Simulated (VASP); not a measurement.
All values below come from LDA (Ceperley-Alder, Perdew-Zunger), VASP's LDA PAW potentials (set 64) (plane waves; VASP 6.6.1).

The input files of a VASP run:

INCAR:
```
SYSTEM = SiC
PREC = Accurate
ENCUT = 620
EDIFF = 1E-6
NELM = 100
ALGO = Normal
LREAL = .FALSE.
LASPH = .TRUE.
ISMEAR = 0
SIGMA = 0.05
LWAVE = .FALSE.
LCHARG = .FALSE.
IBRION = 2
ISIF = 3
NSW = 30
EDIFFG = -0.01
LATTICE_CONSTRAINTS = .FALSE. .FALSE. .TRUE.
```

**POSCAR**
```
SiC
1.0
  2.9719946180   0.0000000000   0.0000000000
  0.0000000000   2.9719946180   0.0000000000
  0.0000000000   0.0000000000   4.4335028571
Si C
2 2
Cart
  0.0000000000   0.0000000000   0.0000000000
  1.4859973090   1.4859973090   2.2167514285
  1.4859973090   0.0000000000   1.1083757143
  0.0000000000   1.4859973090   3.3251271428
```

File KPOINTS:
```
Automatic mesh
0
gamma
 7 7 5
```

POTCAR, in this order: Si C (LDA.64 set). Program: vasp_std.

The resulting files:

### OUTCAR
```
 ion  position               nearest neighbor table
   1  0.000  0.000  0.000-   3 1.85   4 1.85   4 1.85   3 1.85   2 3.05   2 3.05   2 3.05   2 3.05
                             2 3.05   2 3.05   2 3.05   2 3.05
   2  0.500  0.500  0.500-   3 1.85   4 1.85   3 1.85   4 1.85   1 3.05   1 3.05   1 3.05   1 3.05
                             1 3.05   1 3.05   1 3.05   1 3.05
   3  0.500  0.000  0.250-   1 1.85   2 1.85   2 1.85   1 1.85
   4  0.000  0.500  0.750-   1 1.85   2 1.85   1 1.85   2 1.85
  LATTYP: Found a simple tetragonal cell.
 ALAT       =     2.9719946180
 C/A-ratio  =     1.4917600558
 Subroutine PRICEL returns following result:
  LATTYP: Found a body centered tetragonal cell.
 ALAT       =     2.9719946180
 C/A-ratio  =     1.4917600558
 Subroutine GETGRP returns: Found  8 space group operations
The static configuration has the point symmetry D_2d.
The dynamic configuration has the point symmetry D_2d.
 Subroutine INISYM returns: Found  8 space group operations
 Subroutine IBZKPT returns following result:
 Found     30 irreducible k-points:

 Following reciprocal coordinates:
            Coordinates               Weight
  0.000000  0.000000  0.000000      1.000000
  0.142857  0.000000  0.000000      4.000000
...
```

File OSZICAR:
```
       N       E                     dE             d eps       ncg     rms          rms(c)
DAV:   1     0.393787687570E+02    0.39379E+02   -0.82504E+03   728   0.135E+03
DAV:   2    -0.341534981878E+02   -0.73532E+02   -0.67415E+02  1016   0.207E+02
DAV:   3    -0.375516921786E+02   -0.33982E+01   -0.33804E+01   924   0.444E+01
DAV:   4    -0.375910358821E+02   -0.39344E-01   -0.39314E-01   900   0.565E+00
DAV:   5    -0.375916692976E+02   -0.63342E-03   -0.63336E-03   912   0.677E-01    0.137E+01
DAV:   6    -0.333766971410E+02    0.42150E+01   -0.12091E+01   888   0.225E+01    0.633E+00
DAV:   7    -0.332239882343E+02    0.15271E+00   -0.12250E+00   932   0.738E+00    0.254E+00
DAV:   8    -0.331858054055E+02    0.38183E-01   -0.74877E-02   852   0.194E+00    0.672E-01
DAV:   9    -0.331814722644E+02    0.43331E-02   -0.95395E-03   860   0.717E-01    0.128E-01
DAV:  10    -0.331815089199E+02   -0.36655E-04   -0.47935E-04   876   0.179E-01    0.655E-02
DAV:  11    -0.331815112398E+02   -0.23199E-05   -0.12887E-05   884   0.355E-02    0.214E-02
DAV:  12    -0.331815096170E+02    0.16228E-05   -0.27674E-06   792   0.108E-02    0.512E-03
DAV:  13    -0.331815095333E+02    0.83729E-07   -0.79476E-07   564   0.583E-03
   1 F= -.33181510E+02 E0= -.33181510E+02  d E =-.331815E+02
       N       E                     dE             d eps       ncg     rms          rms(c)
DAV:   1    -0.331826182072E+02   -0.11086E-02   -0.36390E-02   868   0.182E+00    0.162E-01
DAV:   2    -0.331823389203E+02    0.27929E-03   -0.10291E-03   860   0.273E-01    0.875E-02
DAV:   3    -0.331822247035E+02    0.11422E-03   -0.23488E-04   880   0.112E-01    0.149E-02
DAV:   4    -0.331822178594E+02    0.68441E-05   -0.23068E-05   872   0.346E-02    0.607E-03
DAV:   5    -0.331822169027E+02    0.95665E-06   -0.14081E-06   572   0.976E-03
   2 F= -.33182217E+02 E0= -.33182217E+02  d E =-.707369E-03
       N       E                     dE             d eps       ncg     rms          rms(c)
DAV:   1    -0.331824215721E+02   -0.20371E-03   -0.33606E-03   856   0.551E-01    0.499E-02
DAV:   2    -0.331823953558E+02    0.26216E-04   -0.94844E-05   864   0.831E-02    0.271E-02
DAV:   3    -0.331823849228E+02    0.10433E-04   -0.22376E-05   876   0.343E-02    0.466E-03
DAV:   4    -0.331823842542E+02    0.66863E-06   -0.20688E-06   552   0.108E-02
   3 F= -.33182384E+02 E0= -.33182384E+02  d E =-.874721E-03
```

File OUTCAR:
```
------------------------ aborting loop because EDIFF is reached ----------------------------------------
  FORCE on cell =-STRESS in cart. coord.  units (eV):
  Direction    XX          YY          ZZ          XY          YZ          ZX
  --------------------------------------------------------------------------------------
  Total        3.5426634      3.5426634      0.0016103      0.0000000     -0.0000000      0.0000000
  in kB      145.5010817    145.5010817      0.0661357      0.0000000     -0.0000000      0.0000000
  external PRESSURE =      97.0227664 kB  Pullay stress =       0.0000000 kB
  volume of cell :       39.01
      direct lattice vectors                 reciprocal lattice vectors
     2.971994618  0.000000000  0.000000000     0.336474364  0.000000000  0.000000000
     0.000000000  2.971994618  0.000000000     0.000000000  0.336474364  0.000000000
     0.000000000  0.000000000  4.416499787     0.000000000  0.000000000  0.226423650
  FREE ENERGIE OF THE ION-ELECTRON SYSTEM (eV)
  ---------------------------------------------------
  free  energy   TOTEN  =       -33.1823842542 eV

  energy  without entropy=      -33.1823842542  energy(sigma->0) =      -33.18238425

 reached required accuracy - stopping structural energy minimisation
```
(Selected blocks of OUTCAR.)

### CONTCAR
```
SiC
   1.00000000000000
     2.9719946180000001    0.0000000000000000    0.0000000000000000
     0.0000000000000000    2.9719946180000001    0.0000000000000000
     0.0000000000000000    0.0000000000000000    4.4164997869363898
  Si              C
     2     2
Direct
     0.0000000000000000    0.0000000000000000    0.0000000000000000
     0.5000000000000000    0.5000000000000000    0.5000000000000000
     0.5000000000000000    0.0000000000000000    0.2500000000000000
     0.0000000000000000    0.5000000000000000    0.7500000000000000
```

The compound is SiC in the zinc blende structure. This cell is a film held at an in-plane strain of -3 % and -3 %. Symmetry was kept, so distortions that lower it aren't found.
